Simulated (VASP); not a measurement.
# AgAu (P1) in VASP: single point with PBE

Aim: the single point of AgAu with PBE.

Everything below comes from runs of VASP 6.6.1. Logs are shortened: lines on timing, memory, paths and dates and some standing lists are left out, and cuts for length are marked.

**1. The cell of the first run**

The typed cell holds 20 atoms: a = 7.757 Å, b = 7.740 Å, c = 7.797 Å, α = 107.24°, β = 106.85°, γ = 114.57°.

**2. Single point, PBE**

INCAR reads:

```
ALGO = Normal ; EDIFF = 1E-6
ENCUT = 500 ; GGA = PE
GGA_COMPAT = F ; ISIF = 2
ISMEAR = 0 ; ISYM = 0
LASPH = T ; LCHARG = T
LELF = T ; LREAL = F
LVHAR = T ; LWAVE = F
NBANDS = 126 ; NELM = 120
PREC = Accurate ; SIGMA = 0.1
```

KPOINTS reads:

```
k-points
0
Gamma
  4 4 3
```

POSCAR reads:

```
AgAu
1.0
   -6.1912212869      4.1963506246      2.0586301617
    6.1900346464      4.1787667911     -2.0309893226
   -2.0898050782     -4.2094222765     -6.2216226535
Ag Au
10 10
Direct
    0.2021687890      0.4004823572      0.6031214993
    0.2496321663      0.7520889407      0.5024193839
    0.6000402615      0.2012024374      0.8008720526
    0.6978484662      0.9022870673      0.6007445642
    0.2981541736      0.1007975841      0.4013560432
    0.3525475990      0.4519822143      0.3024916132
    0.7502389802      0.2506257665      0.5010358572
    0.8483618080      0.9499251886      0.3004060017
    0.4492465575      0.1492038836      0.1010099253
    0.9022341140      0.3004397039      0.2016658911
    0.0518874038      0.3513938351      0.9025867017
    0.0989546597      0.7000226394      0.7997238497
    0.5481701506      0.8512424322      0.9004971177
    0.1485573647      0.0517913849      0.7011821001
    0.6476079451      0.5496134493      0.6976540637
    0.4010723001      0.8033751786      0.2039169690
    0.9983539615      0.0030049374      0.0026131690
    0.8010019660      0.5984775011      0.4004848163
    0.5041566276      0.4997146111      0.0031955905
    0.9515079578      0.6505821236      0.1018713477
```

Potentials or basis: VASP PAW PBE potentials, release 64 (Ag, Au).

Started as:

```
> cat potpaw_PBE.64/Ag/POTCAR potpaw_PBE.64/Au/POTCAR > POTCAR
> mpirun -np 1 vasp_std > vasp.out
```

OUTCAR:

```text
EDIFF = 1E-6
   ENCUT = 500
   GGA = PE
   ISIF = 2
   ISMEAR = 0
   ISYM = 0
   LASPH = T
   LREAL = F
   NELM = 120
   PREC = Accurate

 ion  position               nearest neighbor table
   1  0.202  0.400  0.603-   5 2.89  12 2.92  14 2.92  15 2.92  13 2.93  10 2.94  19 2.94   8 2.94
                            11 2.95   7 2.95   2 2.96   6 2.96
   2  0.250  0.752  0.502-  14 2.91  13 2.92  18 2.92   3 2.93  20 2.93   6 2.93   4 2.93  10 2.94
                             5 2.94  12 2.94  16 2.95   1 2.96
   3  0.600  0.201  0.801-  19 2.89   4 2.89   2 2.93  20 2.93   5 2.93  13 2.94  10 2.95  15 2.95
                             7 2.95  11 2.95  14 2.95   9 2.96
   4  0.698  0.902  0.601-   3 2.89  16 2.91   6 2.92   7 2.92   2 2.93  11 2.94  17 2.94  15 2.95
                            14 2.95  13 2.95  18 2.95   8 2.95
   5  0.298  0.101  0.401-   1 2.89  16 2.91  15 2.92  20 2.93  17 2.93   3 2.93   8 2.94   2 2.94
                             6 2.94  14 2.95   9 2.96   7 2.96
   6  0.353  0.452  0.302-  15 2.90   9 2.91   4 2.92   2 2.93  11 2.93  17 2.93  18 2.94   5 2.94
                            10 2.94  16 2.95  19 2.95   1 2.96
   7  0.750  0.251  0.501-   8 2.91  15 2.91  16 2.91   4 2.92  12 2.93  18 2.93   9 2.93  11 2.95
                             3 2.95   1 2.95  10 2.96   5 2.96
   8  0.848  0.950  0.300-   7 2.91  19 2.92  20 2.92  16 2.93  14 2.93  10 2.93  13 2.94   5 2.94
                            17 2.94   1 2.94   4 2.95  18 2.96
   9  0.449  0.149  0.101-  13 2.90   6 2.91  16 2.93  19 2.93  12 2.93  18 2.93   7 2.93  14 2.94
                            17 2.96   5 2.96   3 2.96  10 2.96
  10  0.902  0.300  0.202-  17 2.87  18 2.90   8 2.93   2 2.94  13 2.94   6 2.94   1 2.94  20 2.94
                            11 2.95   3 2.95   7 2.96   9 2.96
  11  0.052  0.351  0.903-  14 2.89  20 2.91  17 2.92   6 2.93   4 2.94  16 2.94   7 2.95  10 2.95
                            12 2.95   1 2.95   3 2.95  19 2.96
  12  0.099  0.700  0.800-   1 2.92  18 2.92   7 2.93   9 2.93  13 2.93   2 2.94  17 2.94  11 2.95
                            14 2.95  15 2.95  16 2.95  20 2.96
  13  0.548  0.851  0.900-   9 2.90   2 2.92   1 2.93  15 2.93  12 2.93  10 2.94   3 2.94   8 2.94
                            17 2.94   4 2.95  16 2.96  19 2.97
  14  0.149  0.052  0.701-  11 2.89   2 2.91   1 2.92   8 2.93  19 2.93   9 2.94  18 2.94   4 2.95
                             5 2.95  12 2.95   3 2.95  17 2.96
  15  0.648  0.550  0.698-   6 2.90   7 2.91   1 2.92   5 2.92  13 2.93  18 2.94   4 2.95   3 2.95
                            12 2.95  17 2.95  19 2.96  20 2.97
  16  0.401  0.803  0.204-   5 2.91   4 2.91   7 2.91   9 2.93  20 2.93   8 2.93  11 2.94   6 2.95
                             2 2.95  19 2.95  12 2.95  13 2.96
  17  0.998  0.003  0.003-  10 2.87  11 2.92   5 2.93   6 2.93  13 2.94   8 2.94  12 2.94   4 2.94
                            15 2.95   9 2.96  20 2.96  14 2.96
  18  0.801  0.598  0.400-  10 2.90  19 2.91  12 2.92   2 2.92   7 2.93   9 2.93   6 2.94  14 2.94
                            15 2.94  20 2.95   4 2.95   8 2.96
  19  0.504  0.500  0.003-   3 2.89  18 2.91   8 2.92  20 2.92   9 2.93  14 2.93   1 2.94   6 2.95
                            16 2.95  11 2.96  15 2.96  13 2.97
  20  0.952  0.651  0.102-  11 2.91   8 2.92  19 2.92   2 2.93   5 2.93  16 2.93   3 2.93  10 2.94
                            18 2.95  12 2.96  17 2.96  15 2.97

IMPORTANT INFORMATION: All symmetrisations will be switched off!
NOSYMM: (Re-)initialisation of all symmetry stuff for point group C_1.

----------------------------------------------------------------------------------------

                                     Primitive cell

  volume of cell :     357.6523

  direct lattice vectors                    reciprocal lattice vectors
    -6.191221287  4.196350625  2.058630162    -0.096596618  0.119547484 -0.048437161
     6.190034646  4.178766791 -2.030989323     0.048769341  0.119729636 -0.097387940
    -2.089805078 -4.209422276 -6.221622653    -0.047882480  0.000471653 -0.144965451

  length of vectors
     7.757482693  7.739737621  7.797121880     0.161147964  0.161858102  0.152669370

  position of ions in fractional coordinates (direct lattice)
     0.202168789  0.400482357  0.603121499
     0.249632166  0.752088941  0.502419384
     0.600040261  0.201202437  0.800872053
     0.697848466  0.902287067  0.600744564
     0.298154174  0.100797584  0.401356043
     0.352547599  0.451982214  0.302491613
[... 12 lines left out ...]
     0.504156628  0.499714611  0.003195590
     0.951507958  0.650582124  0.101871348

  ion indices of the primitive-cell ions
   primitive index   ion index
                 1           1
                 2           2
                 3           3
                 4           4
                 5           5
                 6           6
[... 12 lines left out ...]
                19          19
                20          20

----------------------------------------------------------------------------------------

 KPOINTS: k-points

Automatic generation of k-mesh.
 Grid dimensions read from file:
 generate k-points for:    4    4    3

 Generating k-lattice:

  Cartesian coordinates                     Fractional coordinates (reciprocal lattice)
    -0.024149155  0.029886871 -0.012109290     0.250000000 -0.000000000  0.000000000
     0.012192335  0.029932409 -0.024346985     0.000000000  0.250000000  0.000000000
    -0.015960827  0.000157218 -0.048321817     0.000000000 -0.000000000  0.333333333

  Length of vectors
     0.040286991  0.040464525  0.050889790

  Shift w.r.t. Gamma in fractional coordinates (k-lattice)
     0.000000000  0.000000000  0.000000000

 Subroutine IBZKPT returns following result:
 ===========================================

 Found     26 irreducible k-points:

 Following reciprocal coordinates:
            Coordinates               Weight
  0.000000  0.000000  0.000000      1.000000
  0.250000 -0.000000 -0.000000      2.000000
  0.500000 -0.000000 -0.000000      1.000000
  0.000000  0.250000 -0.000000      2.000000
  0.250000  0.250000 -0.000000      2.000000
  0.500000  0.250000  0.000000      2.000000
[... 16 lines left out ...]
  0.000000 -0.250000  0.333333      2.000000
  0.250000 -0.250000  0.333333      2.000000
 [... further k-points ...]
   k-points           NKPTS =     26   k-points in BZ     NKDIM =     26   number of bands    NBANDS=    126
   number of dos      NEDOS =    301   number of ions     NIONS =     20
   total plane-waves  NPLWV = 201600
   dimension x,y,z NGX =    60 NGY =   56 NGZ =   60
   dimension x,y,z NGXF=   120 NGYF=  112 NGZF=  120
   ions per type =              10  10
   NGX,Y,Z   is equivalent  to a cutoff of  12.86, 12.03, 12.79 a.u.
   NGXF,Y,Z  is equivalent  to a cutoff of  25.72, 24.06, 25.59 a.u.
 SYSTEM =  unknown system
   PREC   = accura    normal or accurate (medium, high low for compatibility)
   ISTART =      0    job   : 0-new  1-cont  2-samecut
   ICHARG =      2    charge: 1-file 2-atom 10-const
   ISPIN  =      1    spin polarized calculation?
   LNONCOLLINEAR =      F non collinear calculations
   LSORBIT =      F    spin-orbit coupling
   LASPH  =      T    aspherical Exc in radial PAW
   ENCUT  =  500.0 eV  36.75 Ry    6.06 a.u.  14.14 14.11 14.22*2*pi/ulx,y,z
   NELM   =    120;   NELMIN=  2; NELMDL= -5     # of ELM steps
   EDIFF  = 0.1E-05   stopping-criterion for ELM
   LREAL  =      F    real-space projection
   EDIFFG = 0.1E-04   stopping-criterion for IOM
   NSW    =      0    number of steps for IOM
   IBRION =     -1    ionic relax: 0-MD 1-quasi-New 2-CG
   NFREE  =      0    steps in history (QN), initial steepest desc. (CG)
   ISIF   =      2    stress and relaxation
   ISYM   =      0    0-nonsym 1-usesym 2-fastsym
   POTIM  = 0.5000    time-step for ionic-motion
   TEBEG  =    0.0;   TEEND  =   0.0 temperature during run
   PSTRESS=    0.0 pullay stress
   NELECT =     220.0000    total number of electrons
   NUPDOWN=      -1.0000    fix difference up-down
   EMIN   =  10.00;   EMAX   =-10.00  energy-range for DOS
   EFERMI =   0.00;   METHOD = LEGACY
   ISMEAR =     0;   SIGMA  =   0.10  broadening in eV -4-tet -1-fermi 0-gaus
   EFERMI_NEDOS =   21; number of points for ismear=-14 and -15
   IALGO  =     38    algorithm
   IMIX   =      4    mixing-type and parameters
     AMIX     =   0.40;   BMIX     =  1.00
     AMIX_MAG =   1.60;   BMIX_MAG =  1.00
  volume/ion in A,a.u.               =      17.88       120.68
  Fermi-wavevector in a.u.,A,eV,Ry     =   1.392287  2.631041 26.374386  1.938463
  Thomas-Fermi vector in A             =   2.516044
   LORBIT       =      0    0 simple, 1 ext, 2 COOP (PROOUT), +10 PAW based schemes
   GGA     = PE    functional components
   LHFCALC =     F    Hartree Fock is set to
   AEXX    =    0.0000 exact exchange contribution
   IVDW    =     0    specifies the selected vdW correction
   LEPSILON=     F    determine dielectric tensor
   LRPA    =     F    only Hartree local field effects (RPA)
 non-spin polarized calculation
 Gauss-broadening in eV      SIGMA  =   0.10
  energy-cutoff  :      500.00
  volume of cell :      357.65
 maximum number of plane-waves:      9102
 NGX is ok and might be reduce to    60
   NGX = 29   NGY = 29   NGZ = 29

 number of electron     219.9999997 magnetization

 Free energy of the ion-electron system (eV)
  ---------------------------------------------------
  ext. energy  EPLUGINS =         0.00000000
  ---------------------------------------------------
  free energy    TOTEN  =       -60.33343935 eV

  energy without entropy =      -60.30847354  energy(sigma->0) =      -60.32095645

 E-fermi :   8.2115     XC(G=0): -12.1776

 val. band max:        8.1910541043   @ k =   0.5000   0.2500   0.0000
 cond. band min:       8.2132299412   @ k =  -0.2500  -0.0000   0.3333
 fundamental gap:      0.0221758369
 Fermi energy:         8.2114711924

 k-point     1 :       0.0000    0.0000    0.0000
  band No.  band energies     occupation
      1      -0.3026      2.00000
      2       1.8297      2.00000
      3       1.8743      2.00000
      4       1.9200      2.00000
      5       2.0247      2.00000
      6       2.0340      2.00000
[... 114 lines left out ...]
    121      13.9655      0.00000
    122      14.1294      0.00000

 k-point     2 :       0.2500   -0.0000   -0.0000
  band No.  band energies     occupation
      1      -0.0220      2.00000
      2       1.5735      2.00000
      3       1.7114      2.00000
      4       1.9384      2.00000
      5       1.9990      2.00000
      6       2.0685      2.00000
[... 2749 lines left out ...]
      6       2.0122      2.00000
[... 114 lines left out ...]
    121      11.4762      0.00000
    122      12.4011      0.00000

 [... further k-points ...]

 [bands above 122 left out]

------------------------ aborting loop because EDIFF is reached ----------------------------------------

  FORCE on cell =-STRESS in cart. coord.  units (eV):
  Direction    XX          YY          ZZ          XY          YZ          ZX
  --------------------------------------------------------------------------------------
  -------------------------------------------------------------------------------------
  Total       -0.4044524     -0.5855602     -0.4137986     -0.0531755      0.0606727      0.1076366
  in kB       -1.8118279     -2.6231378     -1.8536963     -0.2382108      0.2717959      0.4821803
  external PRESSURE =      -2.0962207 kB  Pullay stress =       0.0000000 kB

 VOLUME and BASIS-vectors are now :
 -----------------------------------------------------------------------------
  energy-cutoff  :      500.00
  volume of cell :      357.65
      direct lattice vectors                 reciprocal lattice vectors
    -6.191221287  4.196350625  2.058630162    -0.096596618  0.119547484 -0.048437161
     6.190034646  4.178766791 -2.030989323     0.048769341  0.119729636 -0.097387940
    -2.089805078 -4.209422276 -6.221622653    -0.047882480  0.000471653 -0.144965451

 POSITION                                       TOTAL-FORCE (eV/Angst)
 -----------------------------------------------------------------------------------
     -0.03308     -0.01690     -4.14958        -0.001050     -0.000483     -0.003572
      2.05997      2.07545     -4.13945         0.000610     -0.000943      0.000549
     -4.14320     -0.01245     -4.15610         0.001604      0.000957     -0.002862
      0.00921      4.17008     -4.13353        -0.004017     -0.001499     -0.003671
     -2.06075     -0.01711     -2.08802         0.001324     -0.000073      0.001424
     -0.01706      2.09483     -2.07419         0.000086      0.003356      0.002678
[... 12 lines left out ...]
     -0.03477      4.19036      0.00308         0.002972      0.000101      0.003020
     -2.07676      6.28267      0.00367         0.000460      0.004536      0.002500
 -----------------------------------------------------------------------------------
    total drift:                                0.000145     -0.000029     -0.000195

  FREE ENERGIE OF THE ION-ELECTRON SYSTEM (eV)
  ---------------------------------------------------
  free  energy   TOTEN  =       -60.3334393540 eV

  energy  without entropy=      -60.3084735390  energy(sigma->0) =      -60.32095645
```

It took 51 min on 1 thread of Intel Xeon 8259CL, shared host; peak memory 0.97 GiB.

What came out:

| Quantity | Value |
| --- | --- |
| Free energy | -60.3334 eV |
| Pressure | -0.2 GPa |
| Largest force | 0.006 eV/Å |
| Band gap on the k mesh | zero (bands 110 and 111 overlap by 1.69 eV) |

Forces in eV/Å, atoms in the order of the input:
```
Ag  -0.001  0.000 -0.004
Ag   0.001 -0.001  0.001
Ag   0.002  0.001 -0.003
Ag  -0.004 -0.001 -0.004
Ag   0.001  0.000  0.001
Ag   0.000  0.003  0.003
Ag   0.000  0.002 -0.002
Ag  -0.001 -0.003  0.003
Ag   0.003 -0.002  0.002
Ag   0.000  0.001  0.002
Au   0.002  0.001 -0.002
Au   0.000 -0.003 -0.003
Au  -0.002  0.000 -0.001
Au   0.001  0.000 -0.003
Au  -0.002  0.002 -0.004
Au   0.000 -0.001  0.005
Au  -0.004 -0.001  0.005
Au   0.001 -0.002 -0.002
Au   0.003  0.000  0.003
Au   0.000  0.005  0.003
```

Levels at points of the mesh, in eV from the Fermi level:
```
           k point  band 108  band 109  band 110  band 111  band 112  band 113
(0.00, 0.00, 0.00)     -1.40     -1.32     -1.22     -1.08     -1.05     -0.97
(0.50, 0.00, 0.00)     -0.79     -0.21     -0.16      0.87      0.91      1.17
(0.00, 0.50, 0.00)     -0.73     -0.25     -0.16      0.93      0.99      1.33
(0.50, 0.50, 0.00)     -1.46     -0.51     -0.47     -0.43     -0.41      1.46
```

Caveat: spin-orbit coupling is left out, which moves the levels of the heavy elements.
